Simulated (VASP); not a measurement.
VN (rock salt) relaxed at rising pressure, in one space group throughout; other phases were not tried. The pressures are those reached. Calculation: LDA (Ceperley-Alder, Perdew-Zunger), VASP's LDA PAW potentials (set 64) (plane waves; VASP).

```
P (GPa)  V (Å³/atom)    k-mesh
-------  -----------  --------
-0.24          8.287  15×15×15
4.91           8.173  16×16×16
9.88           8.072  16×16×16
19.80          7.887  16×16×16
29.78          7.721  16×16×16
```

A change of mesh leaves a small step in the series.

Task: Fit an equation of state and predict the volume at 44.99 GPa.

Result: Least squares on the third-order Birch-Murnaghan form, P = (3B0/2)(y⁷ − y⁵)[1 + (3/4)(B′ − 4)(y² − 1)] with y = (V0/V)^(1/3), gives V0 = 8.281 Å³/atom, B0 = 365 GPa and B′ = 4.4, and so 7.499 Å³/atom. The run gave 7.499 Å³/atom, +0.0 % from the fit.

Pressures at which the relaxation failed are left out.

The compound is VN in the rock salt structure, which distorts at low temperature. The run is not spin-polarised, so no magnetic state was tried. VASP warned that the highest band is occupied, so more bands are needed.
